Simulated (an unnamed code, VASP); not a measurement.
**PtS2 (1T PtS2 monolayer) in two plane-wave programs**

Wanted: the spread between two codes on one cell, functional and k mesh. The structure shown is the end of the unnamed-code relaxation below.

Calculated with the unnamed code; plane waves, with VASP 6.6.1 beside it; single point at PBE and single point at PBE, spin-orbit coupling.

### Step 1. The structure

The cell holds 3 atoms: 1 Pt and 2 S. Its edges and angles: a = 3.574 Å, b = 3.574 Å, c = 15.780 Å, α = 90.0°, β = 90.0°, γ = 120.0°. As first built, before any earlier steps moved the atoms: own sheet built from covalent radii; start for a relaxation. Vacuum lies along c.

### Step 2. The unnamed code: relaxation, PBE

The unnamed code runs on its default PAW (the set named soft_2) files.

This run makes the geometry at which the two programs are then compared.

input.yaml

```yaml
crystal:
  lattice:
    - [3.30652, 0.0, 0.0]
    - [-1.65326, 2.86353, 0.0]
    - [0.0, 0.0, 15.78]
  atoms:
    - { symbol: Pt, position: [0.0, 0.0, 0.5] }
    - { symbol: S, position: [0.33333333, 0.66666667, 0.58812359] }
    - { symbol: S, position: [0.66666667, 0.33333333, 0.41187641] }
kpoints:
  mp_grid: { grid: [6, 6, 1] }
scf:
  occupations: { method: fermi_dirac, width: 0.05 }
  max_iter: 100
hamiltonian:
  xc: pbe
relax:
  adjacent_minimum: "off"
  f_tol: 0.05
  max_steps: 40
  cell: { fix: [c, alpha, beta] }
```

The run is started by

```bash
> dft run input.yaml --threads 4 --pin off --max-ram 10240MiB --backend cpu --events-out ev --progress --plain --runs-dir out
```

Numbers of over 12 decimals in the logs are rounded to 6 here.

Output:

```text
Engine: dft, x86_64-unknown-linux-gnu
Pseudopotentials: kind: paw
Pseudopotential: Pt, paw, valence charge 18, recommended cutoff 420 eV (normal), Pt.paw
Pseudopotential: S, paw, valence charge 6, recommended cutoff 420 eV (normal), S.paw
Functional definition: PBE
  parameter kappa = 0.804
  parameter beta = 0.066725
  exchange = pbe_x(kappa = kappa, mu = beta*pi^2/3)
  correlation = pbe_c(beta = beta)
Crystal: 3 atoms, lattice volume = 149.410 Å³
Basis set: ecut = 420 eV, 2945 PW (Γ), exchange–correlation on 48×48×216 points (8 copies of the dense FFT grid, shifted against one another)
Bands: 19, of which v1, the nominal top of the filled ones, is band 15 counted from 1 (14 counted from 0)
Symmetry: 12 space group operations
Space group: P-3m1 (ITA 164), of the structure as read, at distance tolerance 5.3e-5 Å
k-points: 7 of 36
Non-local potential: Pt, projectors of the file, l = 0: 3, l = 1: 2, l = 2: 2, l = 3: 1
Non-local potential: S, projectors of the file, l = 0: 2, l = 1: 2, l = 2: 2
PAW form: soft (Blöchl's): semilocal exchange-correlation on the pseudo side does not see the compensation charge
PAW one-centre angular grid: Pt, 590 points (default); XC on 64 Gauss nodes
PAW one-centre angular grid: S, 110 points (default); XC on 64 Gauss nodes
Initial density: superposition of atomic densities (neutral atoms: chi_scale 0, normalization atom), corrected by the library's trained network
Initial wavefunctions: pseudopotential atomic-orbital guess
Functional: x = pbe(κ = 0.804, μ = 0.219515), c = pbe(β = 0.066725)
SCF iter   1: F=—  HF=-14327.793308 eV  |F-HF|=—  |Δ(HF+E_count)|=         —  Δρ=2.13e-3  dr2=9.17e-3  ethr=1.77e-3  ⟨swp⟩=9.0  Hψ=846  notcnv=0
preconditioner: auto → none  [insulator: Δε(μ)=1.603 eV  Ē_g=9.535 eV  σ=0.050 eV  W_gap=1.00  n_scr=10 (ndim 8)  ℏωp=14.2 eV  f_vac=0.612  D(μ)=0.00/eV (n_scr^D=0)  ε∞_Penn≈3.2]
SCF iter   2: F=—  HF=-14327.794083 eV  |F-HF|=—  |Δ(HF+E_count)|=   7.75e-4  Δρ=2.07e-3  dr2=1.22e-2  ethr=3.06e-5  ⟨swp⟩=3.1  Hψ=373  notcnv=0
SCF iter   3: F=—  HF=-14327.792410 eV  |F-HF|=—  |Δ(HF+E_count)|=   1.67e-3  Δρ=8.06e-4  dr2=1.29e-3  ethr=3.06e-5  ⟨swp⟩=2.0  Hψ=205  notcnv=0
SCF iter   4: F=—  HF=-14327.792550 eV  |F-HF|=—  |Δ(HF+E_count)|=   1.40e-4  Δρ=2.46e-4  dr2=4.19e-5  ethr=4.30e-6  ⟨swp⟩=2.1  Hψ=185  notcnv=0
SCF iter   5: F=—  HF=-14327.792499 eV  |F-HF|=—  |Δ(HF+E_count)|=   5.06e-5  Δρ=5.32e-5  dr2=2.48e-6  ethr=1.40e-7  ⟨swp⟩=2.1  Hψ=222  notcnv=0
SCF iter   6: F=—  HF=-14327.792504 eV  |F-HF|=—  |Δ(HF+E_count)|=   4.25e-6  Δρ=9.64e-6  dr2=1.17e-7  ethr=8.26e-9  ⟨swp⟩=2.0  Hψ=202  notcnv=0
SCF iter   7: F=-14327.792504 eV  HF=-14327.792504 eV  |F-HF|=3.15e-9  |Δ(HF+E_count)|=   2.19e-7  Δρ=2.24e-6  dr2=5.30e-9  ethr=3.33e-10  ⟨swp⟩=5.0  Hψ=521  notcnv=0
SCF 1 converged in 7 iterations: F = -14327.792504 eV  dr2 = 5.30e-9
  greatest PAW one-centre occupation: 1.000 electrons in one spin orbital (limit 2), on the Pt atom at site 0 (counted from 0), in its partial waves of l = 0
relax step   1: F+E_penalty+E_count = -14327.79250380 eV  Δ(F+E_penalty+E_count) = +0.000e0 eV  max|allowed force component| = 1.083e-2 eV/Å  Δτ_max = 0.0000 Å  P = +4.148 GPa  Ω = 149.410 Å³  fix = [c, alpha, beta]  reactions: c +0.032 GPa  (7 SCF iters, dr2 threshold 1.00e-7 eV, accepted)
[...]
relax step   2: F+E_penalty+E_count = -14328.17816000 eV  Δ(F+E_penalty+E_count) = -3.857e-1 eV  max|allowed force component| = 2.187e-1 eV/Å  Δτ_max = 0.0847 Å  P = +1.028 GPa  Ω = 164.425 Å³  energy of the carried Pulay correction = -9.945e-4 eV  fix = [c, alpha, beta]  reactions: c -0.556 GPa  (7 SCF iters, dr2 threshold 3.00e-7 eV, accepted)
[...]
relax step   3: F+E_penalty+E_count = -14328.25079253 eV  Δ(F+E_penalty+E_count) = -7.263e-2 eV  max|allowed force component| = 2.596e-2 eV/Å  Δτ_max = 0.0777 Å  P = +0.095 GPa  Ω = 174.242 Å³  energy of the carried Pulay correction = -1.592e-3 eV  fix = [c, alpha, beta]  reactions: c +0.054 GPa  (6 SCF iters, dr2 threshold 3.00e-7 eV, accepted)
[...]
relax step   4: F+E_penalty+E_count = -14328.25089813 eV  Δ(F+E_penalty+E_count) = -1.056e-4 eV  max|allowed force component| = 1.026e-3 eV/Å  Δτ_max = 0.0002 Å  P = +0.002 GPa  Ω = 174.557 Å³  energy of the carried Pulay correction = -1.611e-3 eV  fix = [c, alpha, beta]  reactions: c -0.003 GPa  (5 SCF iters, dr2 threshold 3.34e-8 eV, accepted)
[...]
relax step   5: F+E_penalty+E_count = -14328.25397846 eV  Δ(F+E_penalty+E_count) = -3.080e-3 eV  max|allowed force component| = 9.663e-5 eV/Å  Δτ_max = 0.0000 Å  P = +0.028 GPa  Ω = 174.557 Å³  fix = [c, alpha, beta]  reactions: c +0.000 GPa  stress off target by 4.26e-2 GPa on what of the cell is left free  SCF on the basis re-selected at this cell (its energy is not comparable with the rows above)  (7 SCF iters)
basis re-selected at this cell: Δ(F+E_penalty+E_count) = -3.080e-3 eV, ΔP = +0.026 GPa vs the last step (what re-selecting the basis moved, of the pressure what is left beyond the Pulay correction that the steps carried, after the strain that the cell walked since its last selection, with what the two solves' SCF thresholds leave and, on support functions, any second-order correction that the steps lacked; it is no m [...]
SCF converged after 7 iterations
Free energy (F): -14328.253978 eV
Harris-Foulkes:  -14328.253978 eV  (|F-HF|=2.58e-10)
Internal energy: -14328.253978 eV  (E = F + TS)
E sigma→0 (E₀):  -14328.253978 eV
Fermi energy:    -0.172617 eV
--- Per-component energies (eV) ---
  E_band       = -651.874382
  E_kinetic    = 848.654015
  E_local      = -14699.664830  (includes V_loc(G=0)·N_el)
  E_nonlocal   = 255.095174
  E_hartree    = 6859.131111
  E_xc         = -455.231424
  E_vxc        = -476.674302  (∫ρ·V_xc dr)
  E_paw        = -10653.786720  (= ΣΔE_a)
  E_vpaw       = -297.546834  (= ΣTr[D̂ρ^β])
  E_aug_tail   = 0.000191  (compensation charges beyond the density's cutoff)
  E_ewald      = 3517.548503
  E_smearing   = -0.000000  (= −TS)
  E_closure    = -0.000000  (closes the sum)
  Σ components = -14328.253978   (vs F -14328.253978, Δ=0.00e0)
--- Forces (eV/Å), atoms counted from 1 ---
  atom   1  Pt    -0.00000000     0.00000000     0.00000000
  atom   2  S     -0.00000000    -0.00000000     0.00009663
  atom   3  S      0.00000000     0.00000000    -0.00009663
  max |Σ_I F_I| component: 5.78e-18 eV/Å
--- Stress (GPa, compression-positive) ---
        0.042625       0.000000       0.000000
        0.000000       0.042625       0.000000
        0.000000       0.000000       0.000015
  P = ⅓ Tr σ = 0.0284 GPa (0.284 kbar)
--- Relaxed structure (4 steps of the walk, 4 accepted, 1 SCFs on fresh bases) ---
  F+E_penalty+E_count = -14328.25397846 eV   max|allowed force component| = 9.663e-5 eV/Å   (the final SCF, on the basis selected at the relaxed cell)
  cell:  # Å, volume = 174.5569 Å³
    - [3.573961, 0.0, 0]
    - [-1.786980, 3.095141, 0]
    - [0, 0, 15.78]
  atoms:
    - { symbol: Pt, position: [0, 0, 0.5] }
    - { symbol: S, position: [0.333333, 0.666667, 0.577848] }
    - { symbol: S, position: [0.666667, 0.333333, 0.422152] }
```

It took 1.3 s on 4 threads of Intel Xeon Platinum 8488C (Sapphire Rapids), shared host; peak memory 0.48 GiB.

### Step 3. VASP: single point, PBE

The same cell, functional, mesh and smearing now go to VASP, with its own data sets and cutoff.

Lines of VASP's logs that name or quote its potential files are left out.

INCAR

```
SYSTEM = PtS2
PREC = Accurate
ENCUT = 400
EDIFF = 1E-06
NELM = 100
ISMEAR = -1
SIGMA = 0.05
LREAL = .FALSE.
ALGO = Normal
GGA = PE
NBANDS = 17
LASPH = .TRUE.
LORBIT = 11
LWAVE = .FALSE.
LCHARG = .FALSE.
KPAR = 2
ISIF = 2
```

POSCAR

```
PtS2
1.0
    3.5739605337      0.0000000000      0.0000000000
   -1.7869802668      3.0951406143      0.0000000000
    0.0000000000      0.0000000000     15.7800000000
Pt S
1 2
Direct
    0.0000000000      0.0000000000      0.5000000000
    0.3333333333      0.6666666667      0.5778481535
    0.6666666667      0.3333333333      0.4221518465
```

KPOINTS

```
Automatic mesh
0
Gamma
6 6 1
0 0 0
```

Potentials, in the order of the species: Pt and S (PBE family, release 64).

The run is started by

```bash
> mpirun -np 2 vasp_std
```

Output:

```text
[banner, memory and clock lines left out]
running    2 mpi-ranks, on    1 nodes
 distrk:  each k-point on    1 cores,    2 groups
 distr:  one band on    1 cores,    1 groups

 POSCAR found type information on POSCAR PtS
 POSCAR found :  2 types and       3 ions
 LDA part: xc-table for (Slater+PW92), standard interpolation
 POSCAR, INCAR and KPOINTS ok, starting setup
 FFT: planning ... GRIDC
 FFT: planning ... GRID_SOFT
 FFT: planning ... GRID
 WAVECAR not read
 entering main loop
       N       E                     dE             d eps       ncg     rms          rms(c)
DAV:   1     0.141992508003E+03    0.14199E+03   -0.74300E+03   238   0.826E+02
DAV:   2    -0.440502951913E+01   -0.14640E+03   -0.14131E+03   320   0.175E+02
DAV:   3    -0.165723401806E+02   -0.12167E+02   -0.12060E+02   281   0.618E+01
DAV:   4    -0.168344497894E+02   -0.26211E+00   -0.26177E+00   331   0.100E+01
DAV:   5    -0.168380940223E+02   -0.36442E-02   -0.36440E-02   305   0.111E+00    0.171E+01
DAV:   6    -0.157213620860E+02    0.11167E+01   -0.75507E+00   258   0.252E+01    0.112E+01
DAV:   7    -0.155069713127E+02    0.21439E+00   -0.19015E+00   257   0.134E+01    0.470E+00
DAV:   8    -0.154637683835E+02    0.43203E-01   -0.11781E-01   315   0.312E+00    0.100E+00
DAV:   9    -0.154585553254E+02    0.52131E-02   -0.25916E-02   303   0.141E+00    0.251E-01
DAV:  10    -0.154588264435E+02   -0.27112E-03   -0.19541E-03   305   0.303E-01    0.223E-01
DAV:  11    -0.154590281889E+02   -0.20175E-03   -0.53154E-04   296   0.207E-01    0.150E-01
DAV:  12    -0.154590201037E+02    0.80851E-05   -0.34512E-04   280   0.172E-01    0.155E-01
DAV:  13    -0.154589871599E+02    0.32944E-04   -0.49783E-05   322   0.411E-02    0.721E-02
DAV:  14    -0.154589827256E+02    0.44343E-05   -0.11873E-05   299   0.184E-02    0.383E-02
DAV:  15    -0.154589822670E+02    0.45864E-06   -0.14358E-06   234   0.801E-03
   1 F= -.15458982E+02 E0= -.15458982E+02  d E =-.167586E-08
```

From OUTCAR (step 3):

```text
ion  position               nearest neighbor table
   1  0.000  0.000  0.500-   2 2.40   3 2.40   2 2.40   3 2.40   3 2.40   2 2.40
   2  0.333  0.667  0.578-   1 2.40   1 2.40   1 2.40
   3  0.667  0.333  0.422-   1 2.40   1 2.40   1 2.40

  LATTYP: Found a hexagonal cell.
 ALAT       =     3.5739605337
 C/A-ratio  =     4.4152697970

 Subroutine GETGRP returns: Found 12 space group operations
 (whereof 12 operations were pure point group operations)

The static configuration has the point symmetry D_3d.

 Found      7 irreducible k-points:

   k-points           NKPTS =      7   k-points in BZ     NKDIM =      7   number of bands    NBANDS=     17

   dimension x,y,z NGX =    24 NGY =   24 NGZ =  108
   dimension x,y,z NGXF=    48 NGYF=   48 NGZF=  216

   ENCUT  =  400.0 eV  29.40 Ry    5.42 a.u.   5.83  5.83 25.73*2*pi/ulx,y,z

   NELECT =      22.0000    total number of electrons

 k-points in reciprocal lattice and weights: Automatic mesh
   0.00000000  0.00000000  0.00000000       0.028
   0.16666667  0.00000000  0.00000000       0.167
   0.33333333  0.00000000  0.00000000       0.167
   0.50000000 -0.00000000  0.00000000       0.083
   0.16666667  0.16666667  0.00000000       0.167
   0.33333333  0.16666667  0.00000000       0.333
   0.33333333  0.33333333  0.00000000       0.056

 average (electrostatic) potential at core
       1 -76.6836       2 -93.7011       3 -93.7011

 E-fermi :  -1.4948

 k-point     1 :       0.0000    0.0000    0.0000
  band No.  band energies     occupation
    ...
      7      -5.3437      2.00000
      8      -3.2968      2.00000
      9      -3.1623      2.00000
     10      -2.7883      2.00000
     11      -2.7883      2.00000
     12       0.6824      0.00000
     13       0.6824      0.00000
     14       2.8568      0.00000
     15       3.3473      0.00000
     16       3.8133      0.00000
    ...

 k-point     2 :       0.1667    0.0000    0.0000
  band No.  band energies     occupation
    ...
      7      -5.5610      2.00000
      8      -4.2233      2.00000
      9      -2.7643      2.00000
     10      -2.7283      2.00000
     11      -2.5392      2.00000
     12      -0.4695      0.00000
     13       0.3522      0.00000
     14       3.5272      0.00000
     15       3.9006      0.00000
     16       4.3954      0.00000
    ...

 k-point     3 :       0.3333    0.0000    0.0000
  band No.  band energies     occupation
    ...
      7      -5.5110      2.00000
      8      -4.5988      2.00000
      9      -3.6649      2.00000
     10      -3.3689      2.00000
     11      -2.9369      2.00000
     12      -0.3682      0.00000
     13       0.3146      0.00000
     14       3.2139      0.00000
     15       4.7976      0.00000
     16       5.0432      0.00000
    ...

  Total       -0.1091004     -0.1091004     -0.0908543     -0.0000000      0.0000000     -0.0000000
  in kB       -1.0013823     -1.0013823     -0.8339099     -0.0000000      0.0000000     -0.0000000
  external PRESSURE =      -0.9455582 kB  Pullay stress =       0.0000000 kB

  energy-cutoff  :      400.00
  volume of cell :      174.56
      direct lattice vectors                 reciprocal lattice vectors
     3.573960534  0.000000000  0.000000000     0.279801635  0.161543549  0.000000000
    -1.786980267  3.095140614  0.000000000     0.000000000  0.323087098  0.000000000
     0.000000000  0.000000000 15.780000000     0.000000000  0.000000000  0.063371356

 POSITION                                       TOTAL-FORCE (eV/Angst)
 -----------------------------------------------------------------------------------
      0.00000      0.00000      7.89000         0.000000      0.000000      0.000000
     -0.00000      2.06343      9.11844        -0.000000      0.000000     -0.037188
      1.78698      1.03171      6.66156         0.000000     -0.000000      0.037188
 -----------------------------------------------------------------------------------
    total drift:                               -0.000000      0.000000      0.000000

  FREE ENERGIE OF THE ION-ELECTRON SYSTEM (eV)
  ---------------------------------------------------
  free  energy   TOTEN  =       -15.4589822670 eV

  energy  without entropy=      -15.4589822653  energy(sigma->0) =      -15.45898227

 total charge
# of ion       s       p       d       tot
------------------------------------------
    1        0.687   0.763   7.956   9.405
    2        1.359   2.272   0.000   3.631
    3        1.359   2.272   0.000   3.631
--------------------------------------------------
tot          3.405   5.306   7.956  16.667

[... 3 further parts left out ...]
```

### Step 4. Side by side

Known differences besides the PAW data sets themselves: the data sets hold 30 valence electrons in the unnamed code (default PAW (the set named soft_2) files) and 22 in VASP; the cutoff is 420 eV in the unnamed code and 400 eV in VASP; the unnamed code's pressure holds a Pulay correction, VASP's none. Total energies have different zeros and are not compared.

The two programs side by side:

| quantity | unnamed code | VASP | difference |
| --- | --- | --- | --- |
| pressure (GPa) | 0.03 | -0.09 | +0.12 |
| gap on the k mesh (eV) | 2.043 | 2.043 | 0.000 |

At this near-relaxed geometry the largest component of a force difference is 37 meV/Å.

### Step 5. Looking for the cause

The difference is large enough to ask for its cause, so further runs change the set-up of one program at a time, as the table lists.

| run | r.m.s. force difference (meV/Å) |
| --- | --- |
| as above | 18 |
| VASP with the data sets Pt_sv_GW and S_GW and a cutoff of 520 eV | 6.8 |
| VASP with the data sets Pt and S_h and a cutoff of 650 eV | 9.7 |

[end of part 1 of 2]

[Lines on the potential files, build, host, timing and source positions are cut from VASP's logs without a mark.]

[Logs are printed without paths, hosts, clocks, repeated set-up lines and the standing remarks that a program may print on its own settings, such as how far it seeks lower states.]

[Hosts, paths, dates, database ids (printed as entryN), source tags and the programs' standing remarks are cut or masked in the printed files.]
